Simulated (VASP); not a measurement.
# TaF5 (P6/mmm) in VASP: single point with PBE

Aim: the single point of TaF5 with PBE.

All numbers are computed with VASP 6.6.1; they aren't measurements. Logs are shortened: lines on timing, memory, paths and dates and some standing lists are left out, and cuts for length are marked.

## Step 1: The cell of the first run

The structure is hexagonal, space group P6/mmm (No. 191). Conventional cell: a = 4.020 Å, b = 4.020 Å, c = 4.536 Å, α = 90.00°, β = 90.00°, γ = 120.00°. Within 3.1 Å of Ta (site symmetry 6/mmm) lie 18 F at 2.32 to 3.03 Å. Within 2.7 Å of F (site symmetry mmm) lie 8 F at 2.01 to 2.55 Å. Within 3.1 Å of F (site symmetry -6m2) lie 3 Ta at 2.32 Å and 9 F at 2.32 to 2.55 Å.

The cell was built from a structure type or drawn by symmetry, and may not be a known phase.

## Step 2: Single point, PBE, collinear spin

INCAR reads:

```
SYSTEM = TaF5
ALGO = Normal
EDIFF = 1E-6
ENCUT = 520
GGA = PE
ISIF = 2
ISMEAR = 0
ISPIN = 2
LASPH = .True.
LCHARG = .False.
LMAXMIX = 4
LORBIT = 11
LREAL = .False.
LWAVE = .False.
MAGMOM = 0.96 0.5 0.5 0.5 0 0
NBANDS = 36
NELM = 150
PREC = Accurate
SIGMA = 0.1
```

KPOINTS reads:

```
k-points
0
Gamma
  12 12 8
  0 0 0
```

POSCAR reads:

```
TaF5
1.0
    4.0204481120      0.0000000000      0.0000000000
   -2.0102240560      3.4818101996      0.0000000000
    0.0000000000      0.0000000000      4.5362777178
Ta F
1 5
Direct
    0.0000000000      0.0000000000      0.0000000000
    0.5000000000      0.0000000000      0.5000000000
    0.5000000000      0.5000000000      0.5000000000
    0.0000000000      0.5000000000      0.5000000000
    0.3333333333      0.6666666667      0.0000000000
    0.6666666667      0.3333333333      0.0000000000
```

Potentials or basis: VASP PAW PBE potentials, release 64 (Ta_pv, F).

Started as:

```
$ cat potpaw_PBE.64/Ta_pv/POTCAR potpaw_PBE.64/F/POTCAR > POTCAR
$ mpirun -np 1 vasp_std > vasp.out
```

OUTCAR:

```text
SYSTEM = TaF5
   EDIFF = 1E-6
   ENCUT = 520
   GGA = PE
   ISIF = 2
   ISMEAR = 0
   ISPIN = 2
   LASPH = .True.
   LORBIT = 11
   LREAL = .False.
   NELM = 150
   PREC = Accurate

 ion  position               nearest neighbor table
   1  0.000  0.000  0.000-   5 2.32   6 2.32   6 2.32   5 2.32   6 2.32   5 2.32
   2  0.500  0.000  0.500-
   3  0.500  0.500  0.500-
   4  0.000  0.500  0.500-
   5  0.333  0.667  0.000-   1 2.32   1 2.32   1 2.32
   6  0.667  0.333  0.000-   1 2.32   1 2.32   1 2.32

  LATTYP: Found a hexagonal cell.
 ALAT       =     4.0204481120
 C/A-ratio  =     1.1283015205

  Lattice vectors:

 A1 = (   4.0204481120,   0.0000000000,   0.0000000000)
 A2 = (  -2.0102240560,   3.4818101996,   0.0000000000)
 A3 = (   0.0000000000,   0.0000000000,   4.5362777178)

Analysis of symmetry for initial positions (statically):
=====================================================================
 Subroutine PRICEL returns:
 Original cell was already a primitive cell.

 Routine SETGRP: Setting up the symmetry group for a
 hexagonal supercell.

 Subroutine GETGRP returns: Found 24 space group operations
 (whereof 24 operations were pure point group operations)
 out of a pool of 24 trial point group operations.

The static configuration has the point symmetry D_6h.

Analysis of symmetry for dynamics (positions and initial velocities):
=====================================================================
 Subroutine PRICEL returns:
 Original cell was already a primitive cell.

 Routine SETGRP: Setting up the symmetry group for a
 hexagonal supercell.

 Subroutine GETGRP returns: Found 24 space group operations
 (whereof 24 operations were pure point group operations)
 out of a pool of 24 trial point group operations.

The dynamic configuration has the point symmetry D_6h.

Analysis of structural, dynamic, and magnetic symmetry:
=====================================================================
 Subroutine PRICEL returns:
 Original cell was already a primitive cell.

 Routine SETGRP: Setting up the symmetry group for a
 hexagonal supercell.

 Subroutine GETGRP returns: Found 24 space group operations
 (whereof 24 operations were pure point group operations)
 out of a pool of 24 trial point group operations.

The overall configuration has the point symmetry D_6h.

 Subroutine INISYM returns: Found 24 space group operations
 (whereof 24 operations are pure point group operations),
 and found     1 'primitive' translations

----------------------------------------------------------------------------------------

                                     Primitive cell

  volume of cell :      63.5008

  direct lattice vectors                    reciprocal lattice vectors
     4.020448112  0.000000000  0.000000000     0.248728493  0.143603462  0.000000000
    -2.010224056  3.481810200  0.000000000     0.000000000  0.287206925  0.000000000
     0.000000000  0.000000000  4.536277718     0.000000000  0.000000000  0.220445057

  length of vectors
     4.020448112  4.020448112  4.536277718     0.287206925  0.287206925  0.220445057

  position of ions in fractional coordinates (direct lattice)
     0.000000000  0.000000000  0.000000000
     0.500000000  0.000000000  0.500000000
     0.500000000  0.500000000  0.500000000
     0.000000000  0.500000000  0.500000000
     0.333333333  0.666666667  0.000000000
     0.666666667  0.333333333  0.000000000

  ion indices of the primitive-cell ions
   primitive index   ion index
                 1           1
                 2           2
                 3           3
                 4           4
                 5           5
                 6           6

----------------------------------------------------------------------------------------

 KPOINTS: k-points

Automatic generation of k-mesh.
[... 25 lines left out ...]
  0.166667  0.000000  0.000000      6.000000
  0.250000  0.000000  0.000000      6.000000
  0.333333  0.000000  0.000000      6.000000
  0.416667  0.000000  0.000000      6.000000
[... 16 lines left out ...]
  0.250000  0.000000  0.125000     12.000000
  0.333333  0.000000  0.125000     12.000000
 [... further k-points ...]
   k-points           NKPTS =     95   k-points in BZ     NKDIM =     95   number of bands    NBANDS=     36
   number of dos      NEDOS =    301   number of ions     NIONS =      6
   total plane-waves  NPLWV =  32400
   dimension x,y,z NGX =    30 NGY =   30 NGZ =   36
   dimension x,y,z NGXF=    60 NGYF=   60 NGZF=   72
   ions per type =               1   5
   NGX,Y,Z   is equivalent  to a cutoff of  12.41, 12.41, 13.19 a.u.
   NGXF,Y,Z  is equivalent  to a cutoff of  24.81, 24.81, 26.39 a.u.
 SYSTEM =  TaF5
   PREC   = accura    normal or accurate (medium, high low for compatibility)
   ISTART =      0    job   : 0-new  1-cont  2-samecut
   ICHARG =      2    charge: 1-file 2-atom 10-const
   ISPIN  =      2    spin polarized calculation?
   LNONCOLLINEAR =      F non collinear calculations
   LSORBIT =      F    spin-orbit coupling
   LASPH  =      T    aspherical Exc in radial PAW
   ENCUT  =  520.0 eV  38.22 Ry    6.18 a.u.   7.48  7.48  8.43*2*pi/ulx,y,z
   NELM   =    150;   NELMIN=  2; NELMDL= -5     # of ELM steps
   EDIFF  = 0.1E-05   stopping-criterion for ELM
   LREAL  =      F    real-space projection
   EDIFFG = 0.1E-04   stopping-criterion for IOM
   NSW    =      0    number of steps for IOM
   IBRION =     -1    ionic relax: 0-MD 1-quasi-New 2-CG
   NFREE  =      0    steps in history (QN), initial steepest desc. (CG)
   ISIF   =      2    stress and relaxation
   ISYM   =      2    0-nonsym 1-usesym 2-fastsym
   POTIM  = 0.5000    time-step for ionic-motion
   TEBEG  =    0.0;   TEEND  =   0.0 temperature during run
   PSTRESS=    0.0 pullay stress
   NELECT =      46.0000    total number of electrons
   NUPDOWN=      -1.0000    fix difference up-down
   EMIN   =  10.00;   EMAX   =-10.00  energy-range for DOS
   EFERMI =   0.00;   METHOD = LEGACY
   ISMEAR =     0;   SIGMA  =   0.10  broadening in eV -4-tet -1-fermi 0-gaus
   EFERMI_NEDOS =   21; number of points for ismear=-14 and -15
   IALGO  =     38    algorithm
   IMIX   =      4    mixing-type and parameters
     AMIX     =   0.40;   BMIX     =  1.00
     AMIX_MAG =   1.60;   BMIX_MAG =  1.00
  volume/ion in A,a.u.               =      10.58        71.42
  Fermi-wavevector in a.u.,A,eV,Ry     =   1.470283  2.778433 29.412166  2.161733
  Thomas-Fermi vector in A             =   2.585559
   LORBIT       =     11    0 simple, 1 ext, 2 COOP (PROOUT), +10 PAW based schemes
   GGA     = PE    functional components
   LHFCALC =     F    Hartree Fock is set to
   AEXX    =    0.0000 exact exchange contribution
   IVDW    =     0    specifies the selected vdW correction
   LEPSILON=     F    determine dielectric tensor
   LRPA    =     F    only Hartree local field effects (RPA)
 spin polarized calculation
 Gauss-broadening in eV      SIGMA  =   0.10
  energy-cutoff  :      520.00
  volume of cell :       63.50
 maximum number of plane-waves:      1739
 NGX is ok and might be reduce to    30
   NGX = 15   NGY = 15   NGZ = 17

 number of electron      46.0000042 magnetization      -0.0014536

 number of electron      46.0000042 magnetization       0.0001922

 Free energy of the ion-electron system (eV)
  ---------------------------------------------------
  ext. energy  EPLUGINS =         0.00000000
  ---------------------------------------------------
  free energy    TOTEN  =       -25.54645881 eV

  energy without entropy =      -25.50120436  energy(sigma->0) =      -25.52383158

 E-fermi :   3.2521     XC(G=0): -11.1777

 val. band max:        3.2518045470   @ k =   0.0000   0.0000   0.5000
 cond. band min:       3.2535018012   @ k =   0.3333   0.0833   0.1250
 fundamental gap:      0.0016972542
 Fermi energy:         3.2520540760

 spin component 1

 k-point     1 :       0.0000    0.0000    0.0000
  band No.  band energies     occupation
      1     -34.5680      1.00000
      2     -34.5680      1.00000
      3     -34.2319      1.00000
      4     -22.6210      1.00000
      5     -21.0411      1.00000
      6     -20.4772      1.00000
[... 901 lines left out ...]
     34      18.2800      0.00000
     35      20.4334      0.00000

 [... further k-points ...]

 spin component 2

 k-point     1 :       0.0000    0.0000    0.0000
  band No.  band energies     occupation
      1     -34.5679      1.00000
      2     -34.5679      1.00000
      3     -34.2318      1.00000
      4     -22.6210      1.00000
      5     -21.0411      1.00000
      6     -20.4771      1.00000
[... 901 lines left out ...]
     34      18.2801      0.00000
     35      20.4334      0.00000

 [... further k-points ...]

 [bands above 35 left out]

------------------------ aborting loop because EDIFF is reached ----------------------------------------

  FORCE on cell =-STRESS in cart. coord.  units (eV):
  Direction    XX          YY          ZZ          XY          YZ          ZX
  --------------------------------------------------------------------------------------
  -------------------------------------------------------------------------------------
  Total       -0.8011704     -0.8011704     -1.5372139      0.0000000      0.0000000      0.0000000
  in kB      -20.2141882    -20.2141882    -38.7851694      0.0000000      0.0000000      0.0000000
  external PRESSURE =     -26.4045152 kB  Pullay stress =       0.0000000 kB

 VOLUME and BASIS-vectors are now :
 -----------------------------------------------------------------------------
  energy-cutoff  :      520.00
  volume of cell :       63.50
      direct lattice vectors                 reciprocal lattice vectors
     4.020448112  0.000000000  0.000000000     0.248728493  0.143603462  0.000000000
    -2.010224056  3.481810200  0.000000000     0.000000000  0.287206925  0.000000000
     0.000000000  0.000000000  4.536277718     0.000000000  0.000000000  0.220445057

 POSITION                                       TOTAL-FORCE (eV/Angst)
 -----------------------------------------------------------------------------------
      0.00000      0.00000      0.00000        -0.000000      0.000000      0.000000
      2.01022      0.00000      2.26814        -0.000000      0.000000      0.000000
      1.00511      1.74091      2.26814        -0.000000      0.000000      0.000000
     -1.00511      1.74091      2.26814        -0.000000      0.000000      0.000000
     -0.00000      2.32121      0.00000         0.000000      0.000000      0.000000
      2.01022      1.16060      0.00000        -0.000000     -0.000000      0.000000
 -----------------------------------------------------------------------------------
    total drift:                               -0.000000      0.000000      0.000000

  FREE ENERGIE OF THE ION-ELECTRON SYSTEM (eV)
  ---------------------------------------------------
  free  energy   TOTEN  =       -25.5464588074 eV

  energy  without entropy=      -25.5012043611  energy(sigma->0) =      -25.52383158

 total charge

# of ion       s       p       d       tot
------------------------------------------
    1        0.157   6.035   1.862   8.054
    2        1.772   4.179   0.000   5.951
    3        1.772   4.179   0.000   5.951
    4        1.772   4.179   0.000   5.951
    5        1.743   4.324   0.000   6.067
    6        1.743   4.324   0.000   6.067
--------------------------------------------------
tot          8.959  27.219   1.862  38.040

 magnetization (x)

# of ion       s       p       d       tot
------------------------------------------
    1        0.000   0.000   0.000   0.000
    2       -0.000   0.000   0.000   0.000
    3       -0.000   0.000   0.000   0.000
    4       -0.000   0.000   0.000   0.000
    5       -0.000  -0.000   0.000  -0.000
    6       -0.000  -0.000   0.000  -0.000
--------------------------------------------------
tot         -0.000   0.000   0.000   0.000
```

It took 6.4 min on 1 thread of Intel Xeon 6975P-C (Granite Rapids), shared host; peak memory 0.41 GiB.

Results:

```yaml
Free_energy: -25.5465 eV
Pressure: -2.6 GPa
Band_gap_on_the_k_mesh: zero (filled and empty bands overlap)
Net_moment: 0.00 μB per cell
Valence_electrons_inside_the_program's_atomic_spheres: Ta 8.05; F 5.95, 6.07 (each value once)
```

Caveat: spin-orbit coupling is left out, which moves the levels of the heavy elements.
